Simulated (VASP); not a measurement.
These are PBE GGA, VASP's PBE PAW potentials (set 64) (plane waves; VASP) values and carry that method's errors.

A VASP calculation is set up with these files.

POSCAR:
```
Ga in layer 2 of a Ge(100) film
1
    8.1458700000     0.0000000000     0.0000000000
    0.0000000000     8.1458700000     0.0000000000
    0.0000000000     0.0000000000    31.3220000000
Ge Ga H
43 1 16
Direct
  0.9987456403   0.0000145164   0.2697144044
  0.2495171380   0.9997761813   0.3141801425
  0.2500115917   0.2483008683   0.3605070092
  0.0005911815   0.2494545483   0.4067461687
  0.0007316101   0.9998226086   0.4533236693
  0.2503472127   0.0000275478   0.5001380381
  0.2500007919   0.2503456375   0.5463607636
  0.9992759389   0.2484469308   0.5923334857
  0.0075551184   0.0005738058   0.6393113512
  0.2503381408   0.2528678384   0.7333372219
  0.9993825516   0.4997733675   0.2702073624
  0.2492968188   0.4995295561   0.3151249504
  0.2499833924   0.7510076183   0.3604858190
  0.0009466765   0.7501914221   0.4068058780
  0.0013877525   0.4998533443   0.4530835308
  0.2502142072   0.5002967865   0.5000202323
  0.2501093175   0.7497389664   0.5464857538
  0.9992463493   0.7523067799   0.5923342583
  0.0031817369   0.5004524432   0.6385470500
  0.2501126913   0.4995940765   0.6862629166
  0.2504745413   0.7471098330   0.7332481906
  0.5007947910   0.9999465825   0.2698496776
  0.7497757006   0.9998558598   0.3149900025
  0.7500196541   0.2499594031   0.3609586913
  0.4994927231   0.2496853441   0.4067734030
  0.4995071546   0.0001968551   0.4532984746
  0.7501396367   0.0002556063   0.4990471231
  0.7502365815   0.2515264016   0.5455691475
  0.5008388523   0.2480014898   0.5923324629
  0.4931812987   0.0003585675   0.6392926672
  0.7502667273   0.0000904113   0.6821564759
  0.7500096602   0.2469208799   0.7282315771
  0.4992511643   0.4998395934   0.2702531392
  0.7492785665   0.5001429984   0.3150632743
  0.7502369078   0.7500929268   0.3610900857
  0.4994684128   0.7504518633   0.4068085846
  0.4992762655   0.5001521867   0.4531043496
  0.7502543285   0.5001502686   0.4988252432
  0.7501411372   0.7492318569   0.5455153667
  0.5011662257   0.7521617459   0.5924000316
  0.4975662263   0.5000123481   0.6385090637
  0.7508316986   0.4999249520   0.6837516496
  0.7501357920   0.7532101955   0.7281243424
  0.2507676479   0.0000406976   0.6883257116
  0.9990708819   0.1514168840   0.2398073244
  0.9991165167   0.8485051099   0.2398063627
  0.3986021689   0.2736345071   0.7642392647
  0.1013764642   0.2727661389   0.7640784287
  0.0000495463   0.6512199968   0.2402234437
  0.9998633322   0.3486176135   0.2401455193
  0.3988197019   0.7271160051   0.7641577237
  0.1009149387   0.7277544356   0.7639539922
  0.5008004367   0.1513336734   0.2399004164
  0.5007335798   0.8486558639   0.2399129588
  0.9023281087   0.2459199737   0.7580283788
  0.5983614299   0.2459469512   0.7579654627
  0.4996906588   0.6511816203   0.2402466486
  0.4999015194   0.3486591611   0.2401682422
  0.9018071986   0.7539790966   0.7579503416
  0.5981589642   0.7540542576   0.7578637499
```

**KPOINTS**
```
Regular mesh
0
Gamma
 3 3 1
```

INCAR:
```
! general
SYSTEM  = Ga in layer 2 of a Ge(100) film
PREC    = Normal
ENCUT   = 450
LREAL   = Auto
LASPH   = .TRUE.
SYMPREC = 1E-4

! electronic loop
EDIFF   = 1E-6   ! SCF stop (eV)
NELM    = 100
NELMIN  = 4
ALGO    = Normal   ! blocked Davidson
LMAXMIX = 4   ! l cut-off of mixed one-centre charges

! smearing
ISMEAR  = 0   ! Gaussian
SIGMA   = 0.05

! functional
GGA     = PE   ! PBE

! spin
ISPIN   = 2   ! spin-polarised
MAGMOM  = 60*0.0167
NUPDOWN = 1

! output
LWAVE   = .FALSE.
LCHARG  = .FALSE.
LORBIT  = 11
LVHAR   = .TRUE.

! other
LDIPOL  = .TRUE.
IDIPOL  = 3
DIPOL   = 0.5 0.5 0.5
```

POTCAR, in this order: Ge Ga H (PBE.64 set). Program: vasp_std. Read from the step before: WAVECAR.

The run wrote:

**OSZICAR**
```
       N       E                     dE             d eps       ncg     rms          rms(c)
DAV:   1    -0.244508572696E+03   -0.24451E+03   -0.38145E-05  2881   0.178E-02    0.495E-03
DAV:   2    -0.244508570425E+03    0.22715E-05   -0.32384E-05  3200   0.201E-02    0.461E-03
DAV:   3    -0.244508568299E+03    0.21255E-05   -0.11128E-05  2792   0.127E-02    0.227E-03
DAV:   4    -0.244508567725E+03    0.57397E-06   -0.46890E-06  2680   0.568E-03
   1 F= -.24450857E+03 E0= -.24450637E+03  d E =-.438891E-02  mag=     1.0000
```

**OUTCAR**
```
------------------------ aborting loop because EDIFF is reached ----------------------------------------
  FORCE on cell =-STRESS in cart. coord.  units (eV):
  Direction    XX          YY          ZZ          XY          YZ          ZX
  --------------------------------------------------------------------------------------
  Total        8.6734512      7.5561090     -1.5843393      0.0151851     -0.0853190     -0.1104414
  in kB        6.6861803      5.8248449     -1.2213337      0.0117058     -0.0657706     -0.0851370
  external PRESSURE =       3.7632305 kB  Pullay stress =       0.0000000 kB
  volume of cell :     2078.38
      direct lattice vectors                 reciprocal lattice vectors
     8.145870000  0.000000000  0.000000000     0.122761596  0.000000000  0.000000000
     0.000000000  8.145870000  0.000000000     0.000000000  0.122761596  0.000000000
     0.000000000  0.000000000 31.322000000     0.000000000  0.000000000  0.031926441
 POSITION                                       TOTAL-FORCE (eV/Angst)
 -----------------------------------------------------------------------------------
      8.13565      0.00012      8.44799         0.004837     -0.010832     -0.014236
      2.03253      8.14405      9.84075         0.012106      0.003808      0.015556
      2.03656      2.02263     11.29180        -0.001382      0.018252      0.022583
      0.00482      2.03202     12.74010         0.005388      0.014473      0.055386
      0.00596      8.14442     14.19900         0.024550      0.011473     -0.006885
      2.03930      0.00022     15.66532        -0.004645     -0.009126     -0.023437
      2.03647      2.03928     17.11311         0.008597      0.012975     -0.019093
      8.13997      2.02382     18.55307         0.002165     -0.010605      0.030556
      0.06154      0.00467     20.02451         0.010608     -0.024575      0.001760
      2.03922      2.05983     22.96959        -0.018645      0.005050      0.023318
      8.14084      4.07109      8.46344         0.004188      0.012564      0.006004
      2.03074      4.06910      9.87034        -0.018072     -0.001416     -0.028045
      2.03633      6.11761     11.29114         0.012551     -0.012480      0.022980
      0.00771      6.11096     12.74197        -0.011167     -0.003344      0.036583
      0.01130      4.07174     14.19148         0.013885      0.003720      0.006033
      2.03821      4.07535     15.66163         0.015863      0.000992     -0.041005
      2.03736      6.10728     17.11703         0.020207     -0.002789     -0.025753
      8.13973      6.12819     18.55309        -0.010139      0.006198      0.042945
      0.02592      4.07662     20.00057        -0.050515     -0.014615      0.014309
      2.03739      4.06963     21.49513         0.030180      0.014773     -0.036815
      2.04033      6.08586     22.96680        -0.038096     -0.020310      0.035371
      4.07941      8.14543      8.45223        -0.025994      0.003205     -0.002108
      6.10758      8.14470      9.86612         0.007946      0.008655     -0.008969
      6.10956      2.03614     11.30595        -0.001229     -0.004526     -0.014037
      4.06880      2.03390     12.74096         0.001224      0.016554      0.035112
      4.06892      0.00160     14.19821        -0.010035     -0.008529     -0.001368
      6.11054      0.00208     15.63115         0.001489      0.007540      0.043011
      6.11133      2.04890     17.08832        -0.006911     -0.019136     -0.010375
      4.07977      2.02019     18.55304         0.012902      0.022224      0.017870
      4.01739      0.00292     20.02392        -0.009419     -0.002424     -0.006296
      6.11158      0.00074     21.36651         0.001768      0.006708      0.000003
      6.10948      2.01139     22.80967         0.076041      0.029400     -0.031143
      4.06684      4.07163      8.46487        -0.022701     -0.002685     -0.001537
      6.10353      4.07410      9.86841        -0.006910     -0.003004     -0.015359
      6.11133      6.11016     11.31006        -0.013533     -0.000357     -0.022983
      4.06860      6.11308     12.74206         0.006938     -0.011902      0.026974
      4.06704      4.07417     14.19213        -0.036192     -0.005342      0.029010
      6.11147      4.07416     15.62420        -0.003382      0.007555     -0.013188
      6.11055      6.10315     17.08663         0.004668      0.010673      0.001001
      4.08243      6.12701     18.55515        -0.005768     -0.011133      0.025665
      4.05311      4.07304     19.99938         0.063158     -0.002853      0.036749
      6.11618      4.07232     21.41647        -0.035134      0.004775     -0.020175
      6.11051      6.13555     22.80631         0.002653     -0.044498     -0.033756
      2.04272      0.00033     21.55974        -0.017398      0.002729      0.097974
      8.13830      1.23342      7.51125        -0.005327      0.004259     -0.039244
      8.13867      6.91181      7.51121        -0.005865      0.002715     -0.033809
      3.24696      2.22899     23.93750         0.009132      0.010129     -0.009472
      0.82580      2.22192     23.93246         0.000812      0.009443     -0.012802
      0.00040      5.30475      7.52428        -0.000672     -0.011830     -0.019684
      8.14476      2.83979      7.52184        -0.003320      0.008719     -0.022486
      3.24873      5.92299     23.93495         0.002690     -0.013427     -0.004492
      0.82204      5.92819     23.92857         0.037673     -0.008186     -0.031312
      4.07946      1.23274      7.51416         0.009586     -0.001298     -0.032060
      4.07891      6.91304      7.51455         0.010106     -0.009584     -0.041256
      7.35025      2.00323     23.74296        -0.043764     -0.003096     -0.017336
      4.87417      2.00345     23.74099        -0.020556      0.001068      0.027912
      4.07042      5.30444      7.52501        -0.000419     -0.008063     -0.020679
      4.07213      2.84013      7.52255         0.002244      0.014132     -0.015990
      7.34600      6.14182     23.74052         0.005571      0.005718      0.014625
      4.87253      6.14243     23.73781         0.005467      0.001487      0.007897
 -----------------------------------------------------------------------------------
    total drift:                               -0.119356     -0.006011     -0.468551
  FREE ENERGIE OF THE ION-ELECTRON SYSTEM (eV)
  ---------------------------------------------------
  free  energy   TOTEN  =      -244.5085677254 eV

  energy  without entropy=     -244.5041788105  energy(sigma->0) =     -244.50637327

 total charge

# of ion       s       p       d       tot
------------------------------------------
    1        1.103   1.370   0.081   2.553
    2        1.121   1.240   0.054   2.415
    3        1.128   1.214   0.055   2.398
    4        1.132   1.206   0.054   2.392
    5        1.134   1.202   0.053   2.389
    6        1.135   1.199   0.053   2.387
    7        1.135   1.202   0.054   2.391
    8        1.135   1.196   0.053   2.384
    9        1.139   1.204   0.049   2.392
   10        1.112   1.340   0.075   2.528
   11        1.102   1.369   0.081   2.552
   12        1.121   1.240   0.054   2.414
   13        1.128   1.214   0.055   2.397
   14        1.132   1.207   0.054   2.393
   15        1.134   1.201   0.053   2.388
   16        1.135   1.200   0.053   2.388
   17        1.135   1.202   0.054   2.391
   18        1.135   1.196   0.053   2.383
   19        1.131   1.198   0.053   2.381
   20        1.129   1.210   0.051   2.389
   21        1.112   1.339   0.075   2.525
   22        1.103   1.370   0.081   2.554
   23        1.121   1.238   0.054   2.413
   24        1.129   1.213   0.055   2.396
...
```
(Selected blocks of OUTCAR.)

File OUTCAR:
```
 val. band max:       -0.5457932109   @ k =   0.0000   0.0000   0.0000

 cond. band min:      -0.9071177622   @ k =   0.0000   0.0000   0.0000


 Fermi energy:        -0.3527036976

 spin component 1

 k-point     1 :       0.0000    0.0000    0.0000
  band No.  band energies     occupation
      1     -12.6464      1.00000
      2     -12.2877      1.00000
      3     -11.8088      1.00000
      4     -11.2180      1.00000
      5     -11.1009      1.00000
      6     -10.9788      1.00000
      7     -10.9705      1.00000
      8     -10.9405      1.00000
      9     -10.9033      1.00000
     10     -10.8575      1.00000
     11     -10.8091      1.00000
     12     -10.7081      1.00000
     13     -10.6932      1.00000
     14     -10.4529      1.00000
     15     -10.3162      1.00000
     16     -10.2504      1.00000
     17      -9.8907      1.00000
     18      -9.5011      1.00000
     19      -9.4737      1.00000
     20      -9.1134      1.00000
     21      -9.1094      1.00000
     22      -9.0925      1.00000
     23      -9.0666      1.00000
     24      -9.0469      1.00000
     25      -9.0345      1.00000
     26      -8.9908      1.00000
     27      -8.9287      1.00000
     28      -8.7873      1.00000
     29      -8.4888      1.00000
     30      -8.2141      1.00000
     31      -7.7215      1.00000
     32      -7.5981      1.00000
     33      -7.5960      1.00000
     34      -7.5385      1.00000
     35      -7.3031      1.00000
     36      -7.2698      1.00000
     37      -7.1425      1.00000
     38      -7.1234      1.00000
     39      -7.0698      1.00000
     40      -6.9073      1.00000
     41      -6.4249      1.00000
     42      -6.2531      1.00000
     43      -6.1218      1.00000
     44      -5.8144      1.00000
     45      -5.7457      1.00000
     46      -5.6266      1.00000
     47      -4.8775      1.00000
     48      -4.4694      1.00000
     49      -4.4571      1.00000
...
```

This is a single-point run at fixed geometry, with the total moment held at 1 μB. The lowest empty level lies below the highest filled one, so this is a constrained state that isn't shown to be the ground state, and the two band edges printed don't give a band gap. Its electronic loop converged, but forces of up to 0.10 eV/Å remain, so the structure is not fully relaxed.

The cell is a thin slab with vacuum, built from Ge (diamond).
